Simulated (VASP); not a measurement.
# LuSb (anti NiAs type) (P6_3/mmc) in VASP: single point with LDA

Aim: the single point of LuSb (anti NiAs type) with LDA.

All numbers are computed with VASP 6.6.1; they aren't measurements. Logs are shortened: lines on timing, memory, paths and dates and some standing lists are left out, and cuts for length are marked.

## (1) The cell of the first run

It takes space group P6_3/mmc (No. 194, hexagonal). Conventional cell: a = 3.868 Å, b = 3.868 Å, c = 5.842 Å, α = 90.00°, β = 90.00°, γ = 120.00°. Sb (site symmetry -3m) has 6 Lu at 2.67 Å and 2 Sb at 2.92 Å within 3.5 Å. Lu (site symmetry -6m2) has 6 Sb at 2.67 Å within 3.5 Å.

## (2) Single point, LDA

The input, INCAR:

```
SYSTEM = LuSb
  PREC = Accurate
  ENCUT = 500
  EDIFF = 1E-6
  ISMEAR = -1
  SIGMA = 0.1
  LREAL = .FALSE.
  LASPH = .TRUE.
  NELM = 120
  ALGO = Normal
  ISIF = 2
  LWAVE = .FALSE.
  LCHARG = .FALSE.
  GGA = CA
  NBANDS = 48
  GGA_COMPAT = .FALSE.
```

The input, KPOINTS:

```
Automatic mesh
0
G
  9 9 5
  0 0 0
```

The input, POSCAR:

```
LuSb
1.0
    3.8679036987      0.0000000000      0.0000000000
   -1.9339518493      3.3497028624      0.0000000000
    0.0000000000      0.0000000000      5.8417765734
Sb Lu
2 2
Direct
    0.0000000000      0.0000000000      0.0000000000
    0.0000000000      0.0000000000      0.5000000000
    0.3333333333      0.6666666667      0.2500000000
    0.6666666667      0.3333333333      0.7500000000
```

Potentials or basis: VASP PAW PBE potentials, release 64 (Sb_d_GW, Lu).

Launch:

```
$ cat potpaw_PBE.64/Sb_d_GW/POTCAR potpaw_PBE.64/Lu/POTCAR > POTCAR
$ mpirun -np 1 vasp_std > vasp.out
```

OUTCAR:

```text
SYSTEM = LuSb
   PREC = Accurate
   ENCUT = 500
   EDIFF = 1E-6
   ISMEAR = -1
   LREAL = .FALSE.
   LASPH = .TRUE.
   NELM = 120
   ISIF = 2
   GGA = CA

 ion  position               nearest neighbor table
   1  0.000  0.000  0.000-   3 2.67   4 2.67   3 2.67   4 2.67   4 2.67   3 2.67   2 2.92   2 2.92

   2  0.000  0.000  0.500-   3 2.67   4 2.67   3 2.67   4 2.67   4 2.67   3 2.67   1 2.92   1 2.92

   3  0.333  0.667  0.250-   1 2.67   2 2.67   1 2.67   2 2.67   1 2.67   2 2.67   4 3.68   4 3.68
                             4 3.68   4 3.68   4 3.68   4 3.68
   4  0.667  0.333  0.750-   1 2.67   2 2.67   1 2.67   2 2.67   1 2.67   2 2.67   3 3.68   3 3.68
                             3 3.68   3 3.68   3 3.68   3 3.68

  LATTYP: Found a hexagonal cell.
 ALAT       =     3.8679036987
 C/A-ratio  =     1.5103211012

  Lattice vectors:

 A1 = (   3.8679036987,   0.0000000000,   0.0000000000)
 A2 = (  -1.9339518493,   3.3497028624,   0.0000000000)
 A3 = (   0.0000000000,   0.0000000000,   5.8417765734)

Analysis of symmetry for initial positions (statically):
=====================================================================
 Subroutine PRICEL returns:
 Original cell was already a primitive cell.

 Routine SETGRP: Setting up the symmetry group for a
 hexagonal supercell.

 Subroutine GETGRP returns: Found 24 space group operations
 (whereof 12 operations were pure point group operations)
 out of a pool of 24 trial point group operations.

The static configuration has the point symmetry D_3d.
 The point group associated with its full space group is D_6h.

Analysis of symmetry for dynamics (positions and initial velocities):
=====================================================================
 Subroutine PRICEL returns:
 Original cell was already a primitive cell.

 Routine SETGRP: Setting up the symmetry group for a
 hexagonal supercell.

 Subroutine GETGRP returns: Found 24 space group operations
 (whereof 12 operations were pure point group operations)
 out of a pool of 24 trial point group operations.

The dynamic configuration has the point symmetry D_3d.
 The point group associated with its full space group is D_6h.

 Subroutine INISYM returns: Found 24 space group operations
 (whereof 12 operations are pure point group operations),
 and found     1 'primitive' translations

----------------------------------------------------------------------------------------

                                     Primitive cell

  volume of cell :      75.6880

  direct lattice vectors                    reciprocal lattice vectors
     3.867903699  0.000000000  0.000000000     0.258537978  0.149266971  0.000000000
    -1.933951849  3.349702862  0.000000000     0.000000000  0.298533942  0.000000000
     0.000000000  0.000000000  5.841776573     0.000000000  0.000000000  0.171180802

  length of vectors
     3.867903699  3.867903699  5.841776573     0.298533942  0.298533942  0.171180802

  position of ions in fractional coordinates (direct lattice)
     0.000000000  0.000000000  0.000000000
     0.000000000  0.000000000  0.500000000
     0.333333333  0.666666667  0.250000000
     0.666666667  0.333333333  0.750000000

  ion indices of the primitive-cell ions
   primitive index   ion index
                 1           1
                 2           2
                 3           3
                 4           4

----------------------------------------------------------------------------------------

 KPOINTS: Automatic mesh

Automatic generation of k-mesh.
 Grid dimensions read from file:
 generate k-points for:    9    9    5

 Generating k-lattice:

  Cartesian coordinates                     Fractional coordinates (reciprocal lattice)
     0.028726442  0.016585219  0.000000000     0.111111111  0.000000000  0.000000000
     0.000000000  0.033170438  0.000000000     0.000000000  0.111111111  0.000000000
     0.000000000  0.000000000  0.034236160     0.000000000  0.000000000  0.200000000

  Length of vectors
     0.033170438  0.033170438  0.034236160

  Shift w.r.t. Gamma in fractional coordinates (k-lattice)
     0.000000000  0.000000000  0.000000000

 Subroutine IBZKPT returns following result:
 ===========================================

 Found     36 irreducible k-points:

 Following reciprocal coordinates:
            Coordinates               Weight
  0.000000  0.000000  0.000000      1.000000
  0.111111  0.000000  0.000000      6.000000
  0.222222 -0.000000  0.000000      6.000000
  0.333333  0.000000  0.000000      6.000000
  0.444444 -0.000000  0.000000      6.000000
  0.111111  0.111111  0.000000      6.000000
[... 16 lines left out ...]
  0.333333  0.222222  0.200000     24.000000
  0.333333  0.333333  0.200000      4.000000
 [... further k-points ...]
   k-points           NKPTS =     36   k-points in BZ     NKDIM =     36   number of bands    NBANDS=     48
   number of dos      NEDOS =    301   number of ions     NIONS =      4
   total plane-waves  NPLWV =  37632
   dimension x,y,z NGX =    28 NGY =   28 NGZ =   48
   dimension x,y,z NGXF=    56 NGYF=   56 NGZF=   96
   ions per type =               2   2
   NGX,Y,Z   is equivalent  to a cutoff of  12.03, 12.03, 13.66 a.u.
   NGXF,Y,Z  is equivalent  to a cutoff of  24.07, 24.07, 27.32 a.u.
 SYSTEM =  LuSb
   PREC   = accura    normal or accurate (medium, high low for compatibility)
   ISTART =      0    job   : 0-new  1-cont  2-samecut
   ICHARG =      2    charge: 1-file 2-atom 10-const
   ISPIN  =      1    spin polarized calculation?
   LNONCOLLINEAR =      F non collinear calculations
   LSORBIT =      F    spin-orbit coupling
   LASPH  =      T    aspherical Exc in radial PAW
   ENCUT  =  500.0 eV  36.75 Ry    6.06 a.u.   7.05  7.05 10.65*2*pi/ulx,y,z
   NELM   =    120;   NELMIN=  2; NELMDL= -5     # of ELM steps
   EDIFF  = 0.1E-05   stopping-criterion for ELM
   LREAL  =      F    real-space projection
   EDIFFG = 0.1E-04   stopping-criterion for IOM
   NSW    =      0    number of steps for IOM
   IBRION =     -1    ionic relax: 0-MD 1-quasi-New 2-CG
   NFREE  =      0    steps in history (QN), initial steepest desc. (CG)
   ISIF   =      2    stress and relaxation
   ISYM   =      2    0-nonsym 1-usesym 2-fastsym
   POTIM  = 0.5000    time-step for ionic-motion
   TEBEG  =    0.0;   TEEND  =   0.0 temperature during run
   PSTRESS=    0.0 pullay stress
   NELECT =      80.0000    total number of electrons
   NUPDOWN=      -1.0000    fix difference up-down
   EMIN   =  10.00;   EMAX   =-10.00  energy-range for DOS
   EFERMI =   0.00;   METHOD = LEGACY
   ISMEAR =    -1;   SIGMA  =   0.10  broadening in eV -4-tet -1-fermi 0-gaus
   EFERMI_NEDOS =   21; number of points for ismear=-14 and -15
   IALGO  =     38    algorithm
   IMIX   =      4    mixing-type and parameters
     AMIX     =   0.40;   BMIX     =  1.00
     AMIX_MAG =   1.60;   BMIX_MAG =  1.00
  volume/ion in A,a.u.               =      18.92       127.69
  Fermi-wavevector in a.u.,A,eV,Ry     =   1.667615  3.151336 37.836996  2.780941
  Thomas-Fermi vector in A             =   2.753606
   LORBIT       =      0    0 simple, 1 ext, 2 COOP (PROOUT), +10 PAW based schemes
   GGA     = CA    functional components
   LHFCALC =     F    Hartree Fock is set to
   AEXX    =    0.0000 exact exchange contribution
   IVDW    =     0    specifies the selected vdW correction
   LEPSILON=     F    determine dielectric tensor
   LRPA    =     F    only Hartree local field effects (RPA)
 non-spin polarized calculation
  energy-cutoff  :      500.00
  volume of cell :       75.69
 maximum number of plane-waves:      1938
   NGX = 15   NGY = 15   NGZ = 21

 number of electron      80.0000025 magnetization

 Free energy of the ion-electron system (eV)
  ---------------------------------------------------
  ext. energy  EPLUGINS =         0.00000000
  ---------------------------------------------------
  free energy    TOTEN  =       -20.53819591 eV

  energy without entropy =      -20.52216100  energy(sigma->0) =      -20.53017846

 E-fermi :   7.1027     XC(G=0): -12.8653

 val. band max:        7.0258934934   @ k =   0.1111   0.1111   0.2000
 cond. band min:       7.3768245485   @ k =   0.2222   0.2222   0.4000
 fundamental gap:      0.3509310550
 Fermi energy:         7.1027150402

 k-point     1 :       0.0000    0.0000    0.0000
  band No.  band energies     occupation
      1     -48.6204      2.00000
      2     -48.6035      2.00000
      3     -22.3290      2.00000
      4     -22.3290      2.00000
      5     -22.2477      2.00000
      6     -22.0529      2.00000
[... 40 lines left out ...]
     47      11.5127      0.00000
     48      15.0685      0.00000

 k-point     2 :       0.1111    0.0000    0.0000
  band No.  band energies     occupation
      1     -48.6192      2.00000
      2     -48.6035      2.00000
      3     -22.3292      2.00000
      4     -22.3101      2.00000
      5     -22.2469      2.00000
      6     -22.0684      2.00000
[... 40 lines left out ...]
     47      12.0773      0.00000
     48      13.4603      0.00000

 k-point     3 :       0.2222   -0.0000    0.0000
  band No.  band energies     occupation
      1     -48.6162      2.00000
      2     -48.6035      2.00000
      3     -22.3313      2.00000
      4     -22.2642      2.00000
      5     -22.2435      2.00000
      6     -22.1086      2.00000
[... 40 lines left out ...]
     47      12.7364      0.00000
     48      12.7458      0.00000

 k-point     4 :       0.3333    0.0000    0.0000
  band No.  band energies     occupation
      1     -48.6123      2.00000
      2     -48.6039      2.00000
      3     -22.3362      2.00000
      4     -22.2462      2.00000
      5     -22.2093      2.00000
      6     -22.1546      2.00000
[... 958 lines left out ...]
     47      12.5837      0.00000
     48      13.0671      0.00000

 k-point    23 :       0.3333    0.2222    0.2000
  band No.  band energies     occupation
      1     -48.6076      2.00000
      2     -48.6053      2.00000
      3     -22.2921      2.00000
      4     -22.2285      2.00000
      5     -22.2079      2.00000
      6     -22.1458      2.00000
[... 40 lines left out ...]
     47      12.0747      0.00000
     48      13.0580      0.00000

 k-point    24 :       0.3333    0.3333    0.2000
  band No.  band energies     occupation
      1     -48.6062      2.00000
      2     -48.6062      2.00000
      3     -22.2628      2.00000
      4     -22.2628      2.00000
      5     -22.2092      2.00000
      6     -22.1155      2.00000
[... 40 lines left out ...]
     47      12.1832      0.00000
     48      12.6469      0.00000

 [... further k-points ...]

------------------------ aborting loop because EDIFF is reached ----------------------------------------

  FORCE on cell =-STRESS in cart. coord.  units (eV):
  Direction    XX          YY          ZZ          XY          YZ          ZX
  --------------------------------------------------------------------------------------
  -------------------------------------------------------------------------------------
  Total       21.7554887     21.7554887     21.7331243      0.0000000     -0.0000000      0.0000000
  in kB      460.5242943    460.5242942    460.0508802      0.0000000     -0.0000000      0.0000000
  external PRESSURE =     460.3664896 kB  Pullay stress =       0.0000000 kB

 VOLUME and BASIS-vectors are now :
 -----------------------------------------------------------------------------
  energy-cutoff  :      500.00
  volume of cell :       75.69
      direct lattice vectors                 reciprocal lattice vectors
     3.867903699  0.000000000  0.000000000     0.258537978  0.149266971  0.000000000
    -1.933951849  3.349702862  0.000000000     0.000000000  0.298533942  0.000000000
     0.000000000  0.000000000  5.841776573     0.000000000  0.000000000  0.171180802

 POSITION                                       TOTAL-FORCE (eV/Angst)
 -----------------------------------------------------------------------------------
      0.00000      0.00000      0.00000         0.000000      0.000000      0.000000
      0.00000      0.00000      2.92089         0.000000      0.000000      0.000000
     -0.00000      2.23314      1.46044         0.000000     -0.000000     -0.000000
      1.93395      1.11657      4.38133        -0.000000      0.000000      0.000000
 -----------------------------------------------------------------------------------
    total drift:                                0.000000     -0.000000      0.000000

  FREE ENERGIE OF THE ION-ELECTRON SYSTEM (eV)
  ---------------------------------------------------
  free  energy   TOTEN  =       -20.5381959094 eV

  energy  without entropy=      -20.5221610038  energy(sigma->0) =      -20.53017846
```

Wall time 4.2 min (1 thread of Intel Xeon Platinum 8375C at 2.90GHz (Ice Lake), shared host); peak memory 0.24 GiB.

What came out:

* Free energy: -20.5382 eV
* Pressure: 46.0 GPa
* Band gap on the k mesh: zero (bands 40 and 41 overlap by 0.49 eV)

Caveat: the cell stands under pressure; semilocal functionals underestimate gaps, and a narrow one can read as zero; the PAW data sets were made with another functional, which shifts forces and pressure a little; spin-orbit coupling is left out, which moves the levels of the heavy elements.

The gap in the log of VASP goes by the Fermi energy; the results here count the filled bands.